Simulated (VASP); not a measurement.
OSZICAR of a VASP run on AlSb (zinc blende):

OSZICAR:
```
       N       E                     dE             d eps       ncg     rms          rms(c)
DAV:   1     0.105860686171E+03    0.10586E+03   -0.65982E+03   223   0.905E+03
DAV:   2     0.266360755882E+01   -0.10320E+03   -0.99473E+02   363   0.847E+02
DAV:   3    -0.780323798963E+01   -0.10467E+02   -0.10451E+02   310   0.119E+02
DAV:   4    -0.815899149502E+01   -0.35575E+00   -0.35561E+00   258   0.189E+01
DAV:   5    -0.820097711777E+01   -0.41986E-01   -0.41985E-01   366   0.907E+00    0.266E+00
DAV:   6    -0.812780280414E+01    0.73174E-01   -0.62947E-02   329   0.282E+00    0.160E+00
DAV:   7    -0.810123270528E+01    0.26570E-01   -0.68666E-02   273   0.540E+00    0.216E-01
DAV:   8    -0.810276984100E+01   -0.15371E-02   -0.47564E-03   248   0.239E+00    0.852E-02
DAV:   9    -0.810347821244E+01   -0.70837E-03   -0.12204E-03   258   0.611E-01    0.279E-02
DAV:  10    -0.810346954211E+01    0.86703E-05   -0.10002E-04   358   0.301E-01    0.944E-03
DAV:  11    -0.810348606420E+01   -0.16522E-04   -0.28463E-05   258   0.124E-01    0.412E-03
DAV:  12    -0.810348552947E+01    0.53473E-06   -0.37303E-06   291   0.734E-02    0.119E-03
DAV:  13    -0.810348589711E+01   -0.36764E-06   -0.42323E-07   271   0.164E-02    0.184E-04
DAV:  14    -0.810348593415E+01   -0.37041E-07   -0.38611E-08   243   0.326E-03    0.748E-05
DAV:  15    -0.810348591388E+01    0.20267E-07   -0.20361E-09   179   0.889E-04    0.249E-05
DAV:  16    -0.810348591490E+01   -0.10155E-08   -0.10199E-09   119   0.201E-03
   1 F= -.81034859E+01 E0= -.81034859E+01  d E =-.554443E-31
```

### Question
Which electronic solver shows in the log?

### Answer
It is blocked Davidson (ALGO = Normal, or the opening steps of other solvers). The INCAR had ALGO = Normal.

### Question
Can the final energy be trusted as converged?

### Answer
The calculation finished and met its thresholds. It stopped with EDIFF = 1E-8, NELM = 100 (PBE GGA, plane waves, VASP's PBE PAW potentials (set 64)).

The compound is AlSb in the zinc blende structure. The cell was not relaxed at this level. The k-mesh is coarse (spacing up to 0.44 per Å, 2π included), so the numbers may not be converged in it.
